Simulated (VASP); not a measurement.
# LiGa (Fd-3m) in VASP: single point with PBEsol

Aim: the single point of LiGa with PBEsol.

All numbers are computed with VASP 6.6.1; they aren't measurements. Logs are shortened: lines on timing, memory, paths and dates and some standing lists are left out, and cuts for length are marked.

## 1. The cell of the first run

It takes space group Fd-3m (No. 227, cubic). Conventional cell: a = 6.153 Å, b = 6.153 Å, c = 6.153 Å, α = 90.00°, β = 90.00°, γ = 90.00°. Within 3.5 Å of Li (site symmetry -43m) lie 4 Li at 2.66 Å and 10 Ga at 2.66 to 3.08 Å. Ga (site symmetry -43m) has 10 Li at 2.66 to 3.08 Å and 4 Ga at 2.66 Å within 3.5 Å.

## 2. Single point, PBEsol

Contents of INCAR:

```
SYSTEM = LiGa
  PREC = Accurate
  ENCUT = 520
  EDIFF = 1E-6
  ISMEAR = -1
  SIGMA = 0.05
  LREAL = .False.
  LASPH = .True.
  NELM = 80
  ALGO = Normal
  ISIF = 2
  LWAVE = .False.
  LCHARG = .False.
  GGA = PS
  NBANDS = 24
```

Contents of KPOINTS:

```
regular mesh
0
Gamma
  10 10 10
  0 0 0
```

Contents of POSCAR:

```
LiGa
1.0
    0.0000000000      3.0764481592      3.0764481592
    3.0764481592      0.0000000000      3.0764481592
    3.0764481592      3.0764481592      0.0000000000
Li Ga
2 2
Direct
    0.5000000000      0.5000000000      0.5000000000
    0.7500000000      0.7500000000      0.7500000000
    0.0000000000      0.0000000000      0.0000000000
    0.2500000000      0.2500000000      0.2500000000
```

Potentials or basis: VASP PAW PBE potentials, release 64 (Li_sv, Ga_d).

The run is started by

```sh
> cat potpaw_PBE.64/Li_sv/POTCAR potpaw_PBE.64/Ga_d/POTCAR > POTCAR
> mpirun -np 1 vasp_std > vasp.out
```

OUTCAR:

```text
SYSTEM = LiGa
   PREC = Accurate
   ENCUT = 520
   EDIFF = 1E-6
   ISMEAR = -1
   LREAL = .False.
   LASPH = .True.
   NELM = 80
   ISIF = 2
   GGA = PS

 ion  position               nearest neighbor table
   1  0.500  0.500  0.500-   4 2.66   4 2.66   4 2.66   4 2.66
   2  0.750  0.750  0.750-   3 2.66   3 2.66   3 2.66   3 2.66
   3  0.000  0.000  0.000-   2 2.66   2 2.66   2 2.66   2 2.66   4 2.66   4 2.66   4 2.66   4 2.66

   4  0.250  0.250  0.250-   3 2.66   3 2.66   3 2.66   1 2.66   3 2.66   1 2.66   1 2.66   1 2.66

  LATTYP: Found a face centered cubic cell.
 ALAT       =     6.1528963184

  Lattice vectors:

 A1 = (   0.0000000000,   3.0764481592,   3.0764481592)
 A2 = (   3.0764481592,   0.0000000000,   3.0764481592)
 A3 = (   3.0764481592,   3.0764481592,   0.0000000000)

Analysis of symmetry for initial positions (statically):
=====================================================================
 Subroutine PRICEL returns:
 Original cell was already a primitive cell.

 Routine SETGRP: Setting up the symmetry group for a
 face centered cubic supercell.

 Subroutine GETGRP returns: Found 48 space group operations
 (whereof 24 operations were pure point group operations)
 out of a pool of 48 trial point group operations.

The static configuration has the point symmetry T_d .
 The point group associated with its full space group is O_h .

Analysis of symmetry for dynamics (positions and initial velocities):
=====================================================================
 Subroutine PRICEL returns:
 Original cell was already a primitive cell.

 Routine SETGRP: Setting up the symmetry group for a
 face centered cubic supercell.

 Subroutine GETGRP returns: Found 48 space group operations
 (whereof 24 operations were pure point group operations)
 out of a pool of 48 trial point group operations.

The dynamic configuration has the point symmetry T_d .
 The point group associated with its full space group is O_h .

 Subroutine INISYM returns: Found 48 space group operations
 (whereof 24 operations are pure point group operations),
 and found     1 'primitive' translations

----------------------------------------------------------------------------------------

                                     Primitive cell

  volume of cell :      58.2343

  direct lattice vectors                    reciprocal lattice vectors
     0.000000000  3.076448159  3.076448159    -0.162525085  0.162525085  0.162525085
     3.076448159  0.000000000  3.076448159     0.162525085 -0.162525085  0.162525085
     3.076448159  3.076448159  0.000000000     0.162525085  0.162525085 -0.162525085

  length of vectors
     4.350754711  4.350754711  4.350754711     0.281501706  0.281501706  0.281501706

  position of ions in fractional coordinates (direct lattice)
     0.500000000  0.500000000  0.500000000
     0.750000000  0.750000000  0.750000000
     0.000000000  0.000000000  0.000000000
     0.250000000  0.250000000  0.250000000

  ion indices of the primitive-cell ions
   primitive index   ion index
                 1           1
                 2           2
                 3           3
                 4           4

----------------------------------------------------------------------------------------

 KPOINTS: regular mesh

Automatic generation of k-mesh.
 Grid dimensions read from file:
 generate k-points for:   10   10   10

 Generating k-lattice:

  Cartesian coordinates                     Fractional coordinates (reciprocal lattice)
    -0.016252509  0.016252509  0.016252509     0.100000000  0.000000000  0.000000000
     0.016252509 -0.016252509  0.016252509     0.000000000  0.100000000  0.000000000
     0.016252509  0.016252509 -0.016252509     0.000000000  0.000000000  0.100000000

  Length of vectors
     0.028150171  0.028150171  0.028150171

  Shift w.r.t. Gamma in fractional coordinates (k-lattice)
     0.000000000  0.000000000  0.000000000

 Subroutine IBZKPT returns following result:
 ===========================================

 Found     47 irreducible k-points:

 Following reciprocal coordinates:
            Coordinates               Weight
  0.000000  0.000000  0.000000      1.000000
  0.100000  0.000000  0.000000      8.000000
  0.200000  0.000000  0.000000      8.000000
  0.300000  0.000000  0.000000      8.000000
  0.400000  0.000000  0.000000      8.000000
  0.500000  0.000000  0.000000      4.000000
[... 16 lines left out ...]
  0.300000  0.300000  0.000000      6.000000
  0.400000  0.300000  0.000000     24.000000
 [... further k-points ...]
   k-points           NKPTS =     47   k-points in BZ     NKDIM =     47   number of bands    NBANDS=     24
   number of dos      NEDOS =    301   number of ions     NIONS =      4
   total plane-waves  NPLWV =  32768
   dimension x,y,z NGX =    32 NGY =   32 NGZ =   32
   dimension x,y,z NGXF=    64 NGYF=   64 NGZF=   64
   ions per type =               2   2
   NGX,Y,Z   is equivalent  to a cutoff of  12.23, 12.23, 12.23 a.u.
   NGXF,Y,Z  is equivalent  to a cutoff of  24.45, 24.45, 24.45 a.u.
 SYSTEM =  LiGa
   PREC   = accura    normal or accurate (medium, high low for compatibility)
   ISTART =      0    job   : 0-new  1-cont  2-samecut
   ICHARG =      2    charge: 1-file 2-atom 10-const
   ISPIN  =      1    spin polarized calculation?
   LNONCOLLINEAR =      F non collinear calculations
   LSORBIT =      F    spin-orbit coupling
   LASPH  =      T    aspherical Exc in radial PAW
   ENCUT  =  520.0 eV  38.22 Ry    6.18 a.u.   8.09  8.09  8.09*2*pi/ulx,y,z
   NELM   =     80;   NELMIN=  2; NELMDL= -5     # of ELM steps
   EDIFF  = 0.1E-05   stopping-criterion for ELM
   LREAL  =      F    real-space projection
   EDIFFG = 0.1E-04   stopping-criterion for IOM
   NSW    =      0    number of steps for IOM
   IBRION =     -1    ionic relax: 0-MD 1-quasi-New 2-CG
   NFREE  =      0    steps in history (QN), initial steepest desc. (CG)
   ISIF   =      2    stress and relaxation
   ISYM   =      2    0-nonsym 1-usesym 2-fastsym
   POTIM  = 0.5000    time-step for ionic-motion
   TEBEG  =    0.0;   TEEND  =   0.0 temperature during run
   PSTRESS=    0.0 pullay stress
   NELECT =      32.0000    total number of electrons
   NUPDOWN=      -1.0000    fix difference up-down
   EMIN   =  10.00;   EMAX   =-10.00  energy-range for DOS
   EFERMI =   0.00;   METHOD = LEGACY
   ISMEAR =    -1;   SIGMA  =   0.05  broadening in eV -4-tet -1-fermi 0-gaus
   EFERMI_NEDOS =   21; number of points for ismear=-14 and -15
   IALGO  =     38    algorithm
   IMIX   =      4    mixing-type and parameters
     AMIX     =   0.40;   BMIX     =  1.00
     AMIX_MAG =   1.60;   BMIX_MAG =  1.00
  volume/ion in A,a.u.               =      14.56        98.25
  Fermi-wavevector in a.u.,A,eV,Ry     =   1.340907  2.533946 24.463694  1.798031
  Thomas-Fermi vector in A             =   2.469182
   LORBIT       =      0    0 simple, 1 ext, 2 COOP (PROOUT), +10 PAW based schemes
   GGA     = PS    functional components
   LHFCALC =     F    Hartree Fock is set to
   AEXX    =    0.0000 exact exchange contribution
   IVDW    =     0    specifies the selected vdW correction
   LEPSILON=     F    determine dielectric tensor
   LRPA    =     F    only Hartree local field effects (RPA)
 non-spin polarized calculation
  energy-cutoff  :      520.00
  volume of cell :       58.23
 maximum number of plane-waves:      1596
   NGX = 17   NGY = 17   NGZ = 17

 number of electron      31.9999967 magnetization

 Free energy of the ion-electron system (eV)
  ---------------------------------------------------
  ext. energy  EPLUGINS =         0.00000000
  ---------------------------------------------------
  free energy    TOTEN  =       -12.00580465 eV

  energy without entropy =      -11.99956496  energy(sigma->0) =      -12.00268481

 E-fermi :   5.5131     XC(G=0): -10.2820

 val. band max:        5.5128588382   @ k =   0.5000   0.5000   0.0000
 cond. band min:       5.5372270634   @ k =   0.4000   0.4000   0.0000
 fundamental gap:      0.0243682252
 Fermi energy:         5.5130827296

 k-point     1 :       0.0000    0.0000    0.0000
  band No.  band energies     occupation
      1     -41.1768      2.00000
      2     -41.1188      2.00000
      3     -10.0797      2.00000
      4     -10.0797      2.00000
      5     -10.0797      2.00000
      6     -10.0559      2.00000
[... 16 lines left out ...]
     23       9.7291      0.00000
     24      10.8995      0.00000

 k-point     2 :       0.1000    0.0000    0.0000
  band No.  band energies     occupation
      1     -41.1759      2.00000
      2     -41.1202      2.00000
      3     -10.0893      2.00000
      4     -10.0893      2.00000
      5     -10.0781      2.00000
      6     -10.0432      2.00000
[... 16 lines left out ...]
     23       9.8998      0.00000
     24      11.2214      0.00000

 k-point     3 :       0.2000    0.0000    0.0000
  band No.  band energies     occupation
      1     -41.1729      2.00000
      2     -41.1231      2.00000
      3     -10.0998      2.00000
      4     -10.0998      2.00000
      5     -10.0741      2.00000
      6     -10.0259      2.00000
[... 16 lines left out ...]
     23      10.2162      0.00000
     24      12.4652      0.00000
[... 514 lines left out ...]
 k-point    23 :       0.3000    0.3000    0.0000
  band No.  band energies     occupation
      1     -41.1649      2.00000
      2     -41.1310      2.00000
      3     -10.1022      2.00000
      4     -10.0998      2.00000
      5     -10.0998      2.00000
      6      -9.9951      2.00000
[... 16 lines left out ...]
     23      13.0930      0.00000
     24      13.6014      0.00000

 k-point    24 :       0.4000    0.3000    0.0000
  band No.  band energies     occupation
      1     -41.1607      2.00000
      2     -41.1351      2.00000
      3     -10.1168      2.00000
      4     -10.1044      2.00000
      5     -10.0795      2.00000
      6      -9.9770      2.00000
[... 16 lines left out ...]
     23      14.1837      0.00000
     24      15.1313      0.00000

 [... further k-points ...]

------------------------ aborting loop because EDIFF is reached ----------------------------------------

  FORCE on cell =-STRESS in cart. coord.  units (eV):
  Direction    XX          YY          ZZ          XY          YZ          ZX
  --------------------------------------------------------------------------------------
  -------------------------------------------------------------------------------------
  Total        0.0002274      0.0002274      0.0002274     -0.0000000     -0.0000000      0.0000000
  in kB        0.0062575      0.0062575      0.0062575     -0.0000000     -0.0000000      0.0000000
  external PRESSURE =       0.0062575 kB  Pullay stress =       0.0000000 kB

 VOLUME and BASIS-vectors are now :
 -----------------------------------------------------------------------------
  energy-cutoff  :      520.00
  volume of cell :       58.23
      direct lattice vectors                 reciprocal lattice vectors
     0.000000000  3.076448159  3.076448159    -0.162525085  0.162525085  0.162525085
     3.076448159  0.000000000  3.076448159     0.162525085 -0.162525085  0.162525085
     3.076448159  3.076448159  0.000000000     0.162525085  0.162525085 -0.162525085

 POSITION                                       TOTAL-FORCE (eV/Angst)
 -----------------------------------------------------------------------------------
      3.07645      3.07645      3.07645        -0.000000      0.000000     -0.000000
      4.61467      4.61467      4.61467        -0.000000      0.000000     -0.000000
      0.00000      0.00000      0.00000        -0.000000     -0.000000     -0.000000
      1.53822      1.53822      1.53822         0.000000      0.000000      0.000000
 -----------------------------------------------------------------------------------
    total drift:                               -0.000000      0.000000      0.000000

  FREE ENERGIE OF THE ION-ELECTRON SYSTEM (eV)
  ---------------------------------------------------
  free  energy   TOTEN  =       -12.0058046510 eV

  energy  without entropy=      -11.9995649606  energy(sigma->0) =      -12.00268481
```

It took 73 s on 1 thread of Intel Xeon 8259CL, shared host; peak memory 0.21 GiB.

What came out:

```yaml
Free_energy: -12.0058 eV
Band_gap_on_the_k_mesh: zero (bands 16 and 17 overlap by 0.50 eV)
```

Caveat: the cutoff is under 1.25 times the usual one of these potentials, so pressure, stress and relaxed cells hold a basis-set (Pulay) error; the PAW data sets were made with another functional, which shifts forces and pressure a little.
